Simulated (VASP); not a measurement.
# Si (a cell with a defect) in VASP: further runs

Si (a cell with a defect) is run at these levels: PBE; tasks: single point.

All numbers are computed with VASP 6.6.1; they aren't measurements. Logs are shortened: lines on timing, memory, paths and dates and some standing lists are left out, and cuts for length are marked.

### 1 The cell of the first run

The cell holds a defect, 17 atoms: a = 7.679 Å, b = 7.679 Å, c = 7.679 Å, α = 60.00°, β = 60.00°, γ = 60.00°.

### 2 Single point, PBE

Contents of INCAR:

```
PREC     = Accurate       # precision mode
ENCUT    = 400            # plane-wave cutoff, eV
EDIFF    = 1E-6           # SCF threshold, eV
ISMEAR   = -1             # smearing method
SIGMA    = 0.05           # smearing width, eV
LREAL    = False          # projectors in reciprocal space
LASPH    = True           # aspherical terms in the spheres
NELM     = 120            # most SCF steps
ALGO     = Normal         # electronic algorithm
ISIF     = 2              # what is computed and relaxed
LWAVE    = False          # write WAVECAR
LCHARG   = False          # write CHGCAR
GGA      = PE             # functional
NBANDS   = 48             # bands
GGA_COMPAT= False
```

Contents of KPOINTS:

```
Automatic mesh
0
Gamma
  2 2 2
```

Contents of POSCAR:

```
Si
1.0
    0.0000000000      5.4300000000      5.4300000000
    5.4300000000      0.0000000000      5.4300000000
    5.4300000000      5.4300000000      0.0000000000
Si
17
Direct
    0.0015729282     -0.0106449355      0.0020523020
    0.1224639963      0.1197481584      0.1230339779
    0.0172200737     -0.0063968692      0.4942640884
    0.1632582873      0.1071115101      0.6088313996
   -0.0090205341      0.4910951197     -0.0082516575
    0.1153292818      0.6154077348      0.1158241252
    0.0017529466      0.5018255064      0.4897656538
    0.1224327808      0.6225038674      0.6204977901
    0.4937587477     -0.0061331492      0.0180734807
    0.6087270718      0.1090211786      0.1624432781
    0.5230760589      0.0230392265      0.5228027624
    0.6498318600      0.1499254144      0.6506003683
    0.4892694291      0.5016208103      0.0020261510
    0.6196146409      0.6225492634      0.1230481584
    0.4935424494      0.5173240331      0.4943116943
    0.6070978821      0.6631391344      0.6091109576
    0.7899244936      0.2896046041      0.7877309392
```

Potentials or basis: VASP PAW PBE potentials, release 64 (Si).

The run is started by

```
$ cat potpaw_PBE.64/Si/POTCAR > POTCAR
$ mpirun -np 1 vasp_std > vasp.out
```

OUTCAR:

```text
PREC = Accurate
   ENCUT = 400
   EDIFF = 1E-6
   ISMEAR = -1
   LREAL = False
   LASPH = True
   NELM = 120
   ISIF = 2
   GGA = PE

 ion  position               nearest neighbor table
   1  0.002  0.989  0.002-   2 2.33   6 2.35  17 2.41  10 2.47   4 2.47
   2  0.122  0.120  0.123-   5 2.33   3 2.33   9 2.33   1 2.33
   3  0.017  0.994  0.494-   8 2.33   2 2.33  12 2.35   4 2.35
   4  0.163  0.107  0.609-  11 2.30   3 2.35  17 2.46   1 2.47   7 2.48
   5  0.991  0.491  0.992-   8 2.33   2 2.33  14 2.33   6 2.34
   6  0.115  0.615  0.116-   5 2.34  13 2.35   1 2.35   7 2.35
   7  0.002  0.502  0.490-   8 2.33   6 2.35  17 2.40  16 2.48   4 2.48
   8  0.122  0.623  0.620-   5 2.33   3 2.33  15 2.33   7 2.33
   9  0.494  0.994  0.018-   2 2.33  14 2.33  12 2.35  10 2.35
  10  0.609  0.109  0.162-  11 2.31   9 2.35  17 2.46  13 2.47   1 2.47
  11  0.523  0.023  0.523-   4 2.30  16 2.30  10 2.31  12 2.39
  12  0.650  0.150  0.651-   9 2.35  15 2.35   3 2.35  11 2.39  17 2.61
  13  0.489  0.502  0.002-  14 2.33   6 2.35  17 2.41  10 2.47  16 2.47
  14  0.620  0.623  0.123-   5 2.33  15 2.33   9 2.33  13 2.33
  15  0.494  0.517  0.494-   8 2.33  14 2.33  12 2.35  16 2.35
  16  0.607  0.663  0.609-  11 2.30  15 2.35  17 2.46  13 2.47   7 2.48
  17  0.790  0.290  0.788-   7 2.40   1 2.41  13 2.41   4 2.46  16 2.46  10 2.46  12 2.61

  LATTYP: Found a face centered cubic cell.
 ALAT       =    10.8600000000

  Lattice vectors:

 A1 = (   0.0000000000,   5.4300000000,   5.4300000000)
 A2 = (   5.4300000000,   0.0000000000,   5.4300000000)
 A3 = (   5.4300000000,   5.4300000000,   0.0000000000)

Analysis of symmetry for initial positions (statically):
=====================================================================
 Subroutine PRICEL returns:
 Original cell was already a primitive cell.

 Routine SETGRP: Setting up the symmetry group for a
 face centered cubic supercell.

 Subroutine GETGRP returns: Found  1 space group operations
 (whereof  1 operations were pure point group operations)
 out of a pool of 48 trial point group operations.

The static configuration has the point symmetry C_1 .

Analysis of symmetry for dynamics (positions and initial velocities):
=====================================================================
 Subroutine PRICEL returns:
 Original cell was already a primitive cell.

 Routine SETGRP: Setting up the symmetry group for a
 face centered cubic supercell.

 Subroutine GETGRP returns: Found  1 space group operations
 (whereof  1 operations were pure point group operations)
 out of a pool of 48 trial point group operations.

The dynamic configuration has the point symmetry C_1 .

 Subroutine INISYM returns: Found  1 space group operations
 (whereof  1 operations are pure point group operations),
 and found     1 'primitive' translations

----------------------------------------------------------------------------------------

                                     Primitive cell

  volume of cell :     320.2060

  direct lattice vectors                    reciprocal lattice vectors
     0.000000000  5.430000000  5.430000000    -0.092081031  0.092081031  0.092081031
     5.430000000  0.000000000  5.430000000     0.092081031 -0.092081031  0.092081031
     5.430000000  5.430000000  0.000000000     0.092081031  0.092081031 -0.092081031

  length of vectors
     7.679179644  7.679179644  7.679179644     0.159489025  0.159489025  0.159489025

  position of ions in fractional coordinates (direct lattice)
     0.001572928  0.989355065  0.002052302
     0.122463996  0.119748158  0.123033978
     0.017220074  0.993603131  0.494264088
     0.163258287  0.107111510  0.608831400
     0.990979466  0.491095120  0.991748343
     0.115329282  0.615407735  0.115824125
[... 9 lines left out ...]
     0.607097882  0.663139134  0.609110958
     0.789924494  0.289604604  0.787730939

  ion indices of the primitive-cell ions
   primitive index   ion index
                 1           1
                 2           2
                 3           3
                 4           4
                 5           5
                 6           6
[... 9 lines left out ...]
                16          16
                17          17

----------------------------------------------------------------------------------------

 KPOINTS: Automatic mesh

Automatic generation of k-mesh.
 Grid dimensions read from file:
 generate k-points for:    2    2    2

 Generating k-lattice:

  Cartesian coordinates                     Fractional coordinates (reciprocal lattice)
    -0.046040516  0.046040516  0.046040516     0.500000000  0.000000000  0.000000000
     0.046040516 -0.046040516  0.046040516     0.000000000  0.500000000  0.000000000
     0.046040516  0.046040516 -0.046040516     0.000000000  0.000000000  0.500000000

  Length of vectors
     0.079744512  0.079744512  0.079744512

  Shift w.r.t. Gamma in fractional coordinates (k-lattice)
     0.000000000  0.000000000  0.000000000

 Subroutine IBZKPT returns following result:
 ===========================================

 Found      8 irreducible k-points:

 Following reciprocal coordinates:
            Coordinates               Weight
  0.000000  0.000000  0.000000      1.000000
  0.500000  0.000000  0.000000      1.000000
  0.000000  0.500000  0.000000      1.000000
  0.000000  0.000000  0.500000      1.000000
  0.500000  0.500000  0.500000      1.000000
  0.500000  0.500000  0.000000      1.000000
  0.000000  0.500000  0.500000      1.000000
  0.500000  0.000000  0.500000      1.000000
   k-points           NKPTS =      8   k-points in BZ     NKDIM =      8   number of bands    NBANDS=     48
   number of dos      NEDOS =    301   number of ions     NIONS =     17
   total plane-waves  NPLWV = 125000
   dimension x,y,z NGX =    50 NGY =   50 NGZ =   50
   dimension x,y,z NGXF=   100 NGYF=  100 NGZF=  100
   ions per type =              17
   NGX,Y,Z   is equivalent  to a cutoff of  10.82, 10.82, 10.82 a.u.
   NGXF,Y,Z  is equivalent  to a cutoff of  21.65, 21.65, 21.65 a.u.
 SYSTEM =  unknown system
   PREC   = accura    normal or accurate (medium, high low for compatibility)
   ISTART =      0    job   : 0-new  1-cont  2-samecut
   ICHARG =      2    charge: 1-file 2-atom 10-const
   ISPIN  =      1    spin polarized calculation?
   LNONCOLLINEAR =      F non collinear calculations
   LSORBIT =      F    spin-orbit coupling
   LASPH  =      T    aspherical Exc in radial PAW
   ENCUT  =  400.0 eV  29.40 Ry    5.42 a.u.  12.52 12.52 12.52*2*pi/ulx,y,z
   NELM   =    120;   NELMIN=  2; NELMDL= -5     # of ELM steps
   EDIFF  = 0.1E-05   stopping-criterion for ELM
   LREAL  =      F    real-space projection
   EDIFFG = 0.1E-04   stopping-criterion for IOM
   NSW    =      0    number of steps for IOM
   IBRION =     -1    ionic relax: 0-MD 1-quasi-New 2-CG
   NFREE  =      0    steps in history (QN), initial steepest desc. (CG)
   ISIF   =      2    stress and relaxation
   ISYM   =      2    0-nonsym 1-usesym 2-fastsym
   POTIM  = 0.5000    time-step for ionic-motion
   TEBEG  =    0.0;   TEEND  =   0.0 temperature during run
   PSTRESS=    0.0 pullay stress
   NELECT =      68.0000    total number of electrons
   NUPDOWN=      -1.0000    fix difference up-down
   EMIN   =  10.00;   EMAX   =-10.00  energy-range for DOS
   EFERMI =   0.00;   METHOD = LEGACY
   ISMEAR =    -1;   SIGMA  =   0.05  broadening in eV -4-tet -1-fermi 0-gaus
   EFERMI_NEDOS =   21; number of points for ismear=-14 and -15
   IALGO  =     38    algorithm
   IMIX   =      4    mixing-type and parameters
     AMIX     =   0.40;   BMIX     =  1.00
     AMIX_MAG =   1.60;   BMIX_MAG =  1.00
  volume/ion in A,a.u.               =      18.84       127.11
  Fermi-wavevector in a.u.,A,eV,Ry     =   0.976715  1.845724 12.979587  0.953973
  Thomas-Fermi vector in A             =   2.107356
   LORBIT       =      0    0 simple, 1 ext, 2 COOP (PROOUT), +10 PAW based schemes
   GGA     = PE    functional components
   LHFCALC =     F    Hartree Fock is set to
   AEXX    =    0.0000 exact exchange contribution
   IVDW    =     0    specifies the selected vdW correction
   LEPSILON=     F    determine dielectric tensor
   LRPA    =     F    only Hartree local field effects (RPA)
 non-spin polarized calculation
  energy-cutoff  :      400.00
  volume of cell :      320.21
 maximum number of plane-waves:      5817
   NGX = 25   NGY = 25   NGZ = 25

 number of electron      68.0000000 magnetization

 Free energy of the ion-electron system (eV)
  ---------------------------------------------------
  ext. energy  EPLUGINS =         0.00000000
  ---------------------------------------------------
  free energy    TOTEN  =       -87.73153558 eV

  energy without entropy =      -87.67938322  energy(sigma->0) =      -87.70545940

 E-fermi :   6.7904     XC(G=0):  -9.6948

 val. band max:        6.7898082963   @ k =   0.5000   0.0000   0.5000
 cond. band min:       6.7912891808   @ k =   0.5000   0.5000   0.0000
 fundamental gap:      0.0014808845
 Fermi energy:         6.7903671299

 k-point     1 :       0.0000    0.0000    0.0000
  band No.  band energies     occupation
      1      -6.2363      2.00000
      2      -3.8685      2.00000
      3      -3.6018      2.00000
      4      -3.5982      2.00000
      5      -3.3998      2.00000
      6      -2.7142      2.00000
[... 38 lines left out ...]
     45       8.4488      0.00000
     46       8.8832      0.00000

 k-point     2 :       0.5000    0.0000    0.0000
  band No.  band energies     occupation
      1      -5.7740      2.00000
      2      -4.9893      2.00000
      3      -3.6154      2.00000
      4      -3.3966      2.00000
      5      -3.2012      2.00000
      6      -3.0071      2.00000
[... 286 lines left out ...]
 k-point     8 :       0.5000    0.0000    0.5000
  band No.  band energies     occupation
      1      -5.6436      2.00000
      2      -4.7095      2.00000
      3      -4.0435      2.00000
      4      -3.8510      2.00000
      5      -3.7957      2.00000
      6      -3.6351      2.00000
[... 38 lines left out ...]
     45      10.2786      0.00000
     46      10.4124      0.00000
 [bands above 46 left out]

------------------------ aborting loop because EDIFF is reached ----------------------------------------

  FORCE on cell =-STRESS in cart. coord.  units (eV):
  Direction    XX          YY          ZZ          XY          YZ          ZX
  --------------------------------------------------------------------------------------
  -------------------------------------------------------------------------------------
  Total        8.7540403      8.7628420      8.8184993     -0.9097569     -0.9297450     -0.9270561
  in kB       43.8015662     43.8456061     44.1240920     -4.5520439     -4.6520562     -4.6386023
  external PRESSURE =      43.9237547 kB  Pullay stress =       0.0000000 kB

 VOLUME and BASIS-vectors are now :
 -----------------------------------------------------------------------------
  energy-cutoff  :      400.00
  volume of cell :      320.21
      direct lattice vectors                 reciprocal lattice vectors
     0.000000000  5.430000000  5.430000000    -0.092081031  0.092081031  0.092081031
     5.430000000  0.000000000  5.430000000     0.092081031 -0.092081031  0.092081031
     5.430000000  5.430000000  0.000000000     0.092081031  0.092081031 -0.092081031

 POSITION                                       TOTAL-FORCE (eV/Angst)
 -----------------------------------------------------------------------------------
      5.38334      0.01968      5.38074         0.008197      0.003166      0.010601
      1.31831      1.33305      1.31521        -0.014356      0.008822     -0.007577
      8.07912      2.77736      5.48877         0.007419     -0.007315     -0.004732
      3.88757      4.19245      1.46811        -0.001913     -0.009097      0.001192
      8.05184     10.76621      8.04766         0.000698      0.000333     -0.001638
      3.97059      1.25516      3.96790         0.019904      0.019327      0.017481
[... 9 lines left out ...]
      6.90832      6.60401      6.89739        -0.010446     -0.004173      0.001857
      5.84993      8.56667      5.86184         0.015611      0.009979     -0.023360
 -----------------------------------------------------------------------------------
    total drift:                               -0.000017     -0.000018     -0.000031

  FREE ENERGIE OF THE ION-ELECTRON SYSTEM (eV)
  ---------------------------------------------------
  free  energy   TOTEN  =       -87.7315355840 eV

  energy  without entropy=      -87.6793832247  energy(sigma->0) =      -87.70545940
```

Run time: 98 s. Hardware: 1 thread of Intel Xeon (Emerald Rapids), shared host; peak memory 0.34 GiB.

What came out:

| Item | Value |
| --- | --- |
| Free energy | -87.7315 eV |
| Pressure | 4.4 GPa |
| Largest force | 0.033 eV/Å |
| Band gap on the k mesh | zero (bands 34 and 35 overlap by 0.07 eV) |

Forces in eV/Å, atoms in the order of the input:
```
Si   0.008  0.003  0.011
Si  -0.014  0.009 -0.008
Si   0.007 -0.007 -0.005
Si  -0.002 -0.009  0.001
Si   0.001  0.000 -0.002
Si   0.020  0.019  0.017
Si   0.001  0.001  0.004
Si  -0.013 -0.012  0.006
Si  -0.004 -0.004  0.012
Si  -0.008 -0.006 -0.017
Si  -0.005 -0.004 -0.003
Si  -0.002 -0.001  0.005
Si   0.003  0.010  0.012
Si   0.009 -0.014 -0.008
Si  -0.007  0.008 -0.004
Si  -0.010 -0.004  0.002
Si   0.016  0.010 -0.023
```

Levels at points of the mesh, in eV from the Fermi level:
| k point | band 32 | band 33 | band 34 | band 35 | band 36 | band 37 |
| --- | --- | --- | --- | --- | --- | --- |
| (0.00, 0.00, 0.00) | -0.72 | -0.71 | -0.51 | -0.07 | -0.05 | 0.25 |
| (0.50, 0.00, 0.00) | -1.37 | -0.89 | -0.16 | 0.17 | 0.70 | 0.92 |
| (0.00, 0.50, 0.00) | -1.37 | -0.89 | -0.16 | 0.18 | 0.70 | 0.92 |
| (0.00, 0.00, 0.50) | -1.36 | -0.88 | -0.17 | 0.18 | 0.69 | 0.93 |
| (0.50, 0.50, 0.50) | -1.31 | -1.31 | -0.26 | 0.36 | 0.39 | 1.19 |
| (0.50, 0.50, 0.00) | -1.73 | -0.78 | 0.00 | 0.39 | 1.30 | 1.45 |
| (0.00, 0.50, 0.50) | -1.72 | -0.77 | 0.00 | 0.39 | 1.30 | 1.46 |
| (0.50, 0.00, 0.50) | -1.72 | -0.77 | 0.00 | 0.39 | 1.30 | 1.46 |

Caveat: the k points lie up to 0.50 Å⁻¹ apart.

[end of part 1 of 2]

The gap in the log of VASP goes by the Fermi energy; the results here count the filled bands.